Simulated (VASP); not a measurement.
# BiF4 (P4/mmm) in VASP: density of states with PBE

Aim: the density of states of BiF4 with PBE.

Everything below comes from runs of VASP 6.6.1. Logs are shortened: lines on timing, memory, paths and dates and some standing lists are left out, and cuts for length are marked.

## Step 1: The crystal as given

Symmetry: P4/mmm, No. 123, tetragonal system. The conventional cell has a = 3.516 Å, b = 3.516 Å, c = 7.910 Å, α = 90.00°, β = 90.00°, γ = 90.00°. Bi (site symmetry 4/mmm) has 4 F at 2.49 Å as nearest neighbours. F (site symmetry 4mm) has 1 F at 1.72 Å as nearest neighbours. F (site symmetry 4/mmm) is surrounded by 2 F at 1.72 Å. F (site symmetry 4/mmm) is surrounded by 2 F at 2.24 Å and 4 Bi at 2.49 Å.

The cell was built by a generator and needn't be a form met in nature.

## Step 2: Density of states, PBE

POSCAR reads:

```
BiF4
1.0
    3.5159906178      0.0000000000      0.0000000000
    0.0000000000      3.5159906178      0.0000000000
    0.0000000000      0.0000000000      7.9095265892
Bi F
1 4
Direct
    0.5000000000      0.5000000000      0.0000000000
    0.0000000000      0.0000000000      0.2829495118
    0.0000000000      0.0000000000      0.7170504882
    0.0000000000      0.0000000000      0.5000000000
    0.0000000000      0.0000000000      0.0000000000
```

INCAR.step1 reads:

```
SYSTEM = BiF4
ALGO = Normal
EDIFF = 1E-6
ENCUT = 520
GGA = PE
ISIF = 2
ISMEAR = 0
LASPH = .True.
LCHARG = .True.
LREAL = .False.
LWAVE = .False.
NBANDS = 30
NELM = 100
PREC = Accurate
SIGMA = 0.1
```

KPOINTS.step1 reads:

```
k-points
0
Gamma
  10 10 6
  0 0 0
```

INCAR.step2 reads:

```
SYSTEM = BiF4
ALGO = Normal
EDIFF = 1E-6
ENCUT = 520
GGA = PE
ICHARG = 11
ISIF = 2
ISMEAR = -5
LASPH = .True.
LCHARG = .False.
LORBIT = 11
LREAL = .False.
LWAVE = .False.
NBANDS = 30
NEDOS = 2001
NELM = 100
PREC = Accurate
SIGMA = 0.1
```

KPOINTS.step2 reads:

```
k-points
0
Gamma
  15 15 9
  0 0 0
```

Potentials or basis: VASP PAW PBE potentials, release 64 (Bi_d, F).

The run is started by

```
> cat potpaw_PBE.64/Bi_d/POTCAR potpaw_PBE.64/F/POTCAR > POTCAR
> cp INCAR.step1 INCAR
> cp KPOINTS.step1 KPOINTS
> mpirun -np 1 vasp_std > vasp.out
> cp INCAR.step2 INCAR
> cp KPOINTS.step2 KPOINTS
> mpirun -np 1 vasp_std > vasp.out
```

OUTCAR:

```text
SYSTEM = BiF4
   EDIFF = 1E-6
   ENCUT = 520
   GGA = PE
   ICHARG = 11
   ISIF = 2
   ISMEAR = -5
   LASPH = .True.
   LORBIT = 11
   LREAL = .False.
   NELM = 100
   PREC = Accurate

 ion  position               nearest neighbor table
   1  0.500  0.500  0.000-   5 2.49   5 2.49   5 2.49   5 2.49
   2  0.000  0.000  0.283-   4 1.72
   3  0.000  0.000  0.717-   4 1.72
   4  0.000  0.000  0.500-   2 1.72   3 1.72
   5  0.000  0.000  0.000-   1 2.49   1 2.49   1 2.49   1 2.49

  LATTYP: Found a simple tetragonal cell.
 ALAT       =     3.5159906178
 C/A-ratio  =     2.2495869440

  Lattice vectors:

 A1 = (   3.5159906178,   0.0000000000,   0.0000000000)
 A2 = (   0.0000000000,   3.5159906178,   0.0000000000)
 A3 = (   0.0000000000,   0.0000000000,   7.9095265892)

Analysis of symmetry for initial positions (statically):
=====================================================================
 Subroutine PRICEL returns:
 Original cell was already a primitive cell.

 Routine SETGRP: Setting up the symmetry group for a
 simple tetragonal supercell.

 Subroutine GETGRP returns: Found 16 space group operations
 (whereof 16 operations were pure point group operations)
 out of a pool of 16 trial point group operations.

The static configuration has the point symmetry D_4h.

Analysis of symmetry for dynamics (positions and initial velocities):
=====================================================================
 Subroutine PRICEL returns:
 Original cell was already a primitive cell.

 Routine SETGRP: Setting up the symmetry group for a
 simple tetragonal supercell.

 Subroutine GETGRP returns: Found 16 space group operations
 (whereof 16 operations were pure point group operations)
 out of a pool of 16 trial point group operations.

The dynamic configuration has the point symmetry D_4h.

 Subroutine INISYM returns: Found 16 space group operations
 (whereof 16 operations are pure point group operations),
 and found     1 'primitive' translations

----------------------------------------------------------------------------------------

                                     Primitive cell

  volume of cell :      97.7791

  direct lattice vectors                    reciprocal lattice vectors
     3.515990618  0.000000000  0.000000000     0.284414866  0.000000000  0.000000000
     0.000000000  3.515990618  0.000000000     0.000000000  0.284414866  0.000000000
     0.000000000  0.000000000  7.909526589     0.000000000  0.000000000  0.126429817

  length of vectors
     3.515990618  3.515990618  7.909526589     0.284414866  0.284414866  0.126429817

  position of ions in fractional coordinates (direct lattice)
     0.500000000  0.500000000  0.000000000
     0.000000000  0.000000000  0.282949512
     0.000000000  0.000000000  0.717050488
     0.000000000  0.000000000  0.500000000
     0.000000000  0.000000000  0.000000000

  ion indices of the primitive-cell ions
   primitive index   ion index
                 1           1
                 2           2
                 3           3
                 4           4
                 5           5

----------------------------------------------------------------------------------------

 KPOINTS: k-points

Automatic generation of k-mesh.
 Grid dimensions read from file:
 generate k-points for:   15   15    9

 Generating k-lattice:

  Cartesian coordinates                     Fractional coordinates (reciprocal lattice)
     0.018960991  0.000000000  0.000000000     0.066666667  0.000000000  0.000000000
     0.000000000  0.018960991  0.000000000     0.000000000  0.066666667  0.000000000
     0.000000000  0.000000000  0.014047757     0.000000000  0.000000000  0.111111111

  Length of vectors
     0.018960991  0.018960991  0.014047757

  Shift w.r.t. Gamma in fractional coordinates (k-lattice)
     0.000000000  0.000000000  0.000000000

 TETIRR: Found   3013 inequivalent tetrahedra from    12150

 Subroutine IBZKPT returns following result:
 ===========================================

 Found    180 irreducible k-points:

 Following reciprocal coordinates:
            Coordinates               Weight
  0.000000  0.000000  0.000000      1.000000
  0.066667  0.000000  0.000000      4.000000
  0.133333  0.000000  0.000000      4.000000
  0.200000  0.000000  0.000000      4.000000
  0.266667  0.000000  0.000000      4.000000
  0.333333  0.000000  0.000000      4.000000
[... 16 lines left out ...]
  0.266667  0.200000  0.000000      8.000000
  0.333333  0.200000  0.000000      8.000000
 [... further k-points ...]
   k-points           NKPTS =    180   k-points in BZ     NKDIM =    180   number of bands    NBANDS=     30
   number of dos      NEDOS =   2001   number of ions     NIONS =      5
   total plane-waves  NPLWV =  47040
   dimension x,y,z NGX =    28 NGY =   28 NGZ =   60
   dimension x,y,z NGXF=    56 NGYF=   56 NGZF=  120
   ions per type =               1   4
   NGX,Y,Z   is equivalent  to a cutoff of  13.24, 13.24, 12.61 a.u.
   NGXF,Y,Z  is equivalent  to a cutoff of  26.48, 26.48, 25.22 a.u.
 SYSTEM =  BiF4
   PREC   = accura    normal or accurate (medium, high low for compatibility)
   ISTART =      0    job   : 0-new  1-cont  2-samecut
   ICHARG =     11    charge: 1-file 2-atom 10-const
   ISPIN  =      1    spin polarized calculation?
   LNONCOLLINEAR =      F non collinear calculations
   LSORBIT =      F    spin-orbit coupling
   LASPH  =      T    aspherical Exc in radial PAW
   ENCUT  =  520.0 eV  38.22 Ry    6.18 a.u.   6.54  6.54 14.71*2*pi/ulx,y,z
   NELM   =    100;   NELMIN=  2; NELMDL=  0     # of ELM steps
   EDIFF  = 0.1E-05   stopping-criterion for ELM
   LREAL  =      F    real-space projection
   EDIFFG = 0.1E-04   stopping-criterion for IOM
   NSW    =      0    number of steps for IOM
   IBRION =     -1    ionic relax: 0-MD 1-quasi-New 2-CG
   NFREE  =      0    steps in history (QN), initial steepest desc. (CG)
   ISIF   =      2    stress and relaxation
   ISYM   =      2    0-nonsym 1-usesym 2-fastsym
   POTIM  = 0.5000    time-step for ionic-motion
   TEBEG  =    0.0;   TEEND  =   0.0 temperature during run
   PSTRESS=    0.0 pullay stress
   NELECT =      43.0000    total number of electrons
   NUPDOWN=      -1.0000    fix difference up-down
   EMIN   =  10.00;   EMAX   =-10.00  energy-range for DOS
   EFERMI =   0.00;   METHOD = LEGACY
   ISMEAR =    -5;   SIGMA  =   0.10  broadening in eV -4-tet -1-fermi 0-gaus
   EFERMI_NEDOS =   21; number of points for ismear=-14 and -15
   IALGO  =     38    algorithm
   IMIX   =      4    mixing-type and parameters
     AMIX     =   0.40;   BMIX     =  1.00
     AMIX_MAG =   1.60;   BMIX_MAG =  1.00
  volume/ion in A,a.u.               =      19.56       131.97
  Fermi-wavevector in a.u.,A,eV,Ry     =   1.244942  2.352599 21.087395  1.549880
  Thomas-Fermi vector in A             =   2.379186
   LORBIT       =     11    0 simple, 1 ext, 2 COOP (PROOUT), +10 PAW based schemes
   GGA     = PE    functional components
   LHFCALC =     F    Hartree Fock is set to
   AEXX    =    0.0000 exact exchange contribution
   IVDW    =     0    specifies the selected vdW correction
   LEPSILON=     F    determine dielectric tensor
   LRPA    =     F    only Hartree local field effects (RPA)
 non-spin polarized calculation
 Fermi weights with tetrahedron method with Bloechl corrections
  energy-cutoff  :      520.00
  volume of cell :       97.78
 maximum number of plane-waves:      2666
 NGX is ok and might be reduce to    28

 number of electron      43.0000007 magnetization

 Free energy of the ion-electron system (eV)
  ---------------------------------------------------
  ext. energy  EPLUGINS =         0.00000000
  ---------------------------------------------------
  free energy    TOTEN  =       -14.27056637 eV

  energy without entropy =      -14.27056637  energy(sigma->0) =      -14.27056637

 E-fermi :   0.2388     XC(G=0):  -8.1268

 val. band max:        0.2255605268   @ k =   0.2000   0.0667   0.2222
 cond. band min:       0.2164858877   @ k =   0.3333   0.2000   0.3333
 fundamental gap:     -0.0090746391
 Fermi energy:         0.2387656034

 k-point     1 :       0.0000    0.0000    0.0000
  band No.  band energies     occupation
      1     -24.9084      2.00000
      2     -24.2808      2.00000
      3     -24.1366      2.00000
      4     -24.1366      2.00000
      5     -24.1174      2.00000
      6     -23.7590      2.00000
[... 22 lines left out ...]
     29      11.6368      0.00000
     30      11.9853      0.00000

 k-point     2 :       0.0667    0.0000    0.0000
  band No.  band energies     occupation
      1     -24.8936      2.00000
      2     -24.2768      2.00000
      3     -24.1383      2.00000
      4     -24.1364      2.00000
      5     -24.1201      2.00000
      6     -23.7681      2.00000
[... 22 lines left out ...]
     29      11.6924      0.00000
     30      11.7227      0.00000

 k-point     3 :       0.1333    0.0000    0.0000
  band No.  band energies     occupation
      1     -24.8499      2.00000
      2     -24.2654      2.00000
      3     -24.1432      2.00000
      4     -24.1360      2.00000
      5     -24.1274      2.00000
      6     -23.7951      2.00000
[... 22 lines left out ...]
     29      11.4886      0.00000
     30      11.8483      0.00000

 k-point     4 :       0.2000    0.0000    0.0000
  band No.  band energies     occupation
      1     -24.7806      2.00000
      2     -24.2489      2.00000
      3     -24.1505      2.00000
      4     -24.1382      2.00000
      5     -24.1355      2.00000
      6     -23.8398      2.00000
[... 22 lines left out ...]
     29      11.6770      0.00000
     30      12.0914      0.00000

 k-point     5 :       0.2667    0.0000    0.0000
  band No.  band energies     occupation
      1     -24.6903      2.00000
      2     -24.2303      2.00000
      3     -24.1588      2.00000
      4     -24.1506      2.00000
      5     -24.1348      2.00000
      6     -23.9011      2.00000
[... 22 lines left out ...]
     29      12.0134      0.00000
     30      12.4120      0.00000
[... 526 lines left out ...]
     29      11.9686      0.00000
     30      12.2266      0.00000

 k-point    22 :       0.2000    0.2000    0.0000
  band No.  band energies     occupation
      1     -24.7782      2.00000
      2     -24.2153      2.00000
      3     -24.1709      2.00000
      4     -24.1499      2.00000
      5     -24.1479      2.00000
      6     -23.7689      2.00000
[... 22 lines left out ...]
     29      11.1451      0.00000
     30      12.4861      0.00000

 k-point    23 :       0.2667    0.2000    0.0000
  band No.  band energies     occupation
      1     -24.7817      2.00000
      2     -24.1995      2.00000
      3     -24.1705      2.00000
      4     -24.1570      2.00000
      5     -24.1478      2.00000
      6     -23.7364      2.00000
[... 22 lines left out ...]
     29      11.9888      0.00000
     30      12.4727      0.00000

 k-point    24 :       0.3333    0.2000    0.0000
  band No.  band energies     occupation
      1     -24.7882      2.00000
      2     -24.1960      2.00000
      3     -24.1646      2.00000
      4     -24.1508      2.00000
      5     -24.1469      2.00000
      6     -23.7098      2.00000
[... 22 lines left out ...]
     29      12.6162      0.00000
     30      12.6454      0.00000

 [... further k-points ...]
[... 5 lines left out ...]
  --------------------------------------------------------------------------------------
  -------------------------------------------------------------------------------------
  Total       -0.3777615     -0.3777615      0.6398224      0.0000000      0.0000000     -0.0000000
  in kB       -6.1898813     -6.1898813     10.4839308      0.0000000      0.0000000     -0.0000000
  external PRESSURE =      -0.6319439 kB  Pullay stress =       0.0000000 kB

 VOLUME and BASIS-vectors are now :
 -----------------------------------------------------------------------------
  energy-cutoff  :      520.00
  volume of cell :       97.78
      direct lattice vectors                 reciprocal lattice vectors
     3.515990618  0.000000000  0.000000000     0.284414866  0.000000000  0.000000000
     0.000000000  3.515990618  0.000000000     0.000000000  0.284414866  0.000000000
     0.000000000  0.000000000  7.909526589     0.000000000  0.000000000  0.126429817

 POSITION                                       TOTAL-FORCE (eV/Angst)
 -----------------------------------------------------------------------------------
      1.75800      1.75800      0.00000         0.000000      0.000000      0.000000
      0.00000      0.00000      2.23800        -0.000000      0.000000     -0.016351
      0.00000      0.00000      5.67153         0.000000     -0.000000      0.016351
      0.00000      0.00000      3.95476         0.000000      0.000000      0.000000
      0.00000      0.00000      0.00000         0.000000      0.000000      0.000000
 -----------------------------------------------------------------------------------
    total drift:                                0.000000      0.000000      0.000000

  FREE ENERGIE OF THE ION-ELECTRON SYSTEM (eV)
  ---------------------------------------------------
  free  energy   TOTEN  =       -14.2705663685 eV

  energy  without entropy=      -14.2705663685  energy(sigma->0) =      -14.27056637

 total charge

# of ion       s       p       d       tot
------------------------------------------
    1        1.645   0.817   9.940  12.401
    2        1.757   4.161   0.000   5.917
    3        1.757   4.161   0.000   5.917
    4        1.786   4.028   0.000   5.814
    5        1.768   4.283   0.000   6.051
--------------------------------------------------
tot          8.712  17.448   9.940  36.100
```

Wall time 6.4 min (1 thread of Intel Xeon Platinum 8259CL at 2.50GHz (Skylake/Cascade Lake), shared host); peak memory 0.5 GiB.

What came out:

```
Valence electrons inside the program's atomic spheres : Bi 12.40; F 5.92, 5.81, 6.05
```

Levels at points of the mesh, in eV from the Fermi level:
```
           k point  band 18  band 19  band 20  band 21  band 22  band 23  band 24  band 25  band 26  band 27
(0.00, 0.00, 0.00)    -2.39    -2.39    -1.24    -1.24    -0.36     1.58     4.32     4.32     6.48     6.88
```

States per cell in windows of 1 eV (zero at the Fermi level; states under -8 eV left out):
| from (eV) | total | F4_p | F2_p | F3_p | F5_p | Bi1_p | Bi1_s |
| --- | --- | --- | --- | --- | --- | --- | --- |
| -8.0 | 1.12 | 0.01 | 0.01 | 0.01 | 0.61 | 0.12 | 0.01 |
| -7.0 | 3.51 | 0.47 | 0.30 | 0.30 | 1.40 | 0.10 | 0.05 |
| -6.0 | 2.39 | 0.18 | 0.11 | 0.11 | 1.29 | 0.04 | 0.13 |
| -5.0 | 1.01 | 0.15 | 0.04 | 0.04 | 0.52 | 0.01 | 0.04 |
| -4.0 | 4.20 | 1.36 | 0.84 | 0.84 | 0.02 | 0.02 | 0.00 |
| -3.0 | 5.06 | 0.02 | 1.85 | 1.85 | 0.10 | 0.05 | 0.01 |
| -2.0 | 5.00 | 1.81 | 1.00 | 1.00 | 0.14 | 0.12 | 0.00 |
| -1.0 | 0.83 | 0.02 | 0.03 | 0.03 | 0.07 | 0.33 | 0.01 |
| 0.0 | 2.53 | 0.07 | 0.14 | 0.14 | 0.12 | 1.13 | 0.01 |
| 1.0 | 2.78 | 0.81 | 0.43 | 0.43 | 0.21 | 0.41 | 0.01 |
| 2.0 | 1.05 | 0.01 | 0.01 | 0.01 | 0.12 | 0.58 | 0.00 |
| 3.0 | 0.61 | 0.00 | 0.00 | 0.00 | 0.06 | 0.38 | 0.00 |
| 4.0 | 0.08 | 0.00 | 0.00 | 0.00 | 0.01 | 0.05 | 0.00 |
| 5.0 | 0.00 | 0.00 | 0.00 | 0.00 | 0.00 | 0.00 | 0.00 |
| 6.0 | 0.08 | 0.00 | 0.00 | 0.00 | 0.00 | 0.00 | 0.00 |
| 7.0 | 0.50 | 0.00 | 0.01 | 0.01 | 0.00 | 0.01 | 0.01 |

Caveat: spin-orbit coupling is left out, which moves the levels of the heavy elements; an odd number of electrons without spin polarisation forces a metal; a magnetic or distorted state may lie lower; tetrahedron occupations give inexact forces and stress in metals.
